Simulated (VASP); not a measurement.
OSZICAR of a VASP run on HgTe (zinc blende):

**OSZICAR**
```
       N       E                     dE             d eps       ncg     rms          rms(c)
DAV:   1     0.101880536808E+03    0.10188E+03   -0.77222E+03  1222   0.111E+03
DAV:   2     0.419401817079E+00   -0.10146E+03   -0.96566E+02  1357   0.254E+02
DAV:   3    -0.380851131040E+01   -0.42279E+01   -0.41990E+01  1492   0.548E+01
DAV:   4    -0.385191659974E+01   -0.43405E-01   -0.43398E-01  1687   0.500E+00
DAV:   5    -0.385208901146E+01   -0.17241E-03   -0.17241E-03  1487   0.290E-01    0.656E+00
DAV:   6    -0.365718491624E+01    0.19490E+00   -0.48064E-01  1402   0.970E+00    0.533E+00
DAV:   7    -0.365187065261E+01    0.53143E-02   -0.97618E-02  1392   0.239E+00    0.208E+00
DAV:   8    -0.365137422680E+01    0.49643E-03   -0.92924E-03  1257   0.127E+00    0.533E-01
DAV:   9    -0.365141521721E+01   -0.40990E-04   -0.82197E-04  1482   0.347E-01    0.107E-01
DAV:  10    -0.365144688828E+01   -0.31671E-04   -0.92995E-05  1323   0.957E-02    0.500E-02
DAV:  11    -0.365146150784E+01   -0.14620E-04   -0.30710E-05  1297   0.446E-02    0.236E-02
DAV:  12    -0.365146057125E+01    0.93659E-06   -0.38450E-06  1452   0.154E-02    0.143E-02
DAV:  13    -0.365146055327E+01    0.17978E-07   -0.28773E-07  1327   0.401E-03
   1 F= -.13531426E+01 E0= -.13532091E+01  d E =-.135314E+01
       N       E                     dE             d eps       ncg     rms          rms(c)
DAV:   1    -0.857879549716E+01   -0.49273E+01   -0.95468E+01  1367   0.115E+02    0.153E+01
DAV:   2    -0.368067027085E+01    0.48981E+01   -0.16955E+01  1337   0.604E+01    0.370E+00
DAV:   3    -0.342794176394E+01    0.25273E+00   -0.11589E+00  1237   0.904E+00    0.237E+00
DAV:   4    -0.337678639245E+01    0.51155E-01   -0.10783E-01  1382   0.186E+00    0.107E+00
DAV:   5    -0.337445500695E+01    0.23314E-02   -0.10688E-02  1676   0.101E+00    0.711E-01
DAV:   6    -0.337509728292E+01   -0.64228E-03   -0.24182E-03  1407   0.490E-01    0.225E-01
DAV:   7    -0.337533114852E+01   -0.23387E-03   -0.32391E-04  1516   0.188E-01    0.671E-02
DAV:   8    -0.337535459422E+01   -0.23446E-04   -0.29730E-05  1372   0.405E-02    0.140E-02
DAV:   9    -0.337536055932E+01   -0.59651E-05   -0.70224E-06  1407   0.237E-02    0.356E-03
DAV:  10    -0.337536145836E+01   -0.89904E-06   -0.10154E-06  1387   0.792E-03    0.266E-03
DAV:  11    -0.337536152061E+01   -0.62257E-07   -0.30602E-08  1026   0.153E-03
   2 F= -.14381195E+01 E0= -.14381841E+01  d E =-.849769E-01
       N       E                     dE             d eps       ncg     rms          rms(c)
DAV:   1    -0.412573710111E+01   -0.75038E+00   -0.12144E+01  1322   0.453E+01    0.705E+00
DAV:   2    -0.361747241660E+01    0.50826E+00   -0.12368E+00  1302   0.172E+01    0.252E+00
DAV:   3    -0.355887414327E+01    0.58598E-01   -0.13692E-01  1282   0.401E+00    0.240E+00
DAV:   4    -0.354654728637E+01    0.12327E-01   -0.18776E-02  1307   0.968E-01    0.533E-01
DAV:   5    -0.354548642654E+01    0.10609E-02   -0.28092E-03  1393   0.647E-01    0.303E-01
DAV:   6    -0.354549578571E+01   -0.93592E-05   -0.38511E-04  1257   0.177E-01    0.142E-01
DAV:   7    -0.354547382853E+01    0.21957E-04   -0.17291E-04  1442   0.175E-01    0.168E-02
DAV:   8    -0.354548123386E+01   -0.74053E-05   -0.25579E-05  1357   0.481E-02    0.167E-02
DAV:   9    -0.354548249483E+01   -0.12610E-05   -0.28037E-06  1397   0.114E-02    0.623E-03
DAV:  10    -0.354548229102E+01    0.20381E-06   -0.15026E-07   924   0.516E-03    0.262E-03
DAV:  11    -0.354548240377E+01   -0.11275E-06   -0.88737E-08  1032   0.292E-03    0.457E-04
DAV:  12    -0.354548240952E+01   -0.57541E-08   -0.56765E-09   626   0.602E-04
   3 F= -.14853897E+01 E0= -.14854677E+01  d E =-.132247E+00
```

Which electronic solver shows in the log?

It is blocked Davidson (ALGO = Normal, or the opening steps of other solvers). The INCAR had ALGO = Normal.

Can the final energy be trusted as converged?

The calculation finished and met its thresholds. It stopped with EDIFF = 1E-7, NELM = 100, NSW = 40 and EDIFFG = -0.01 after 3 ionic steps (PBE GGA, plane waves, VASP's PBE PAW potentials (set 64)). Energy and stress use the plane-wave basis of the starting cell.

The compound is HgTe in the zinc blende structure. This run relaxes it under an external pressure of 5 GPa. Symmetry was kept, so distortions that lower it aren't found.
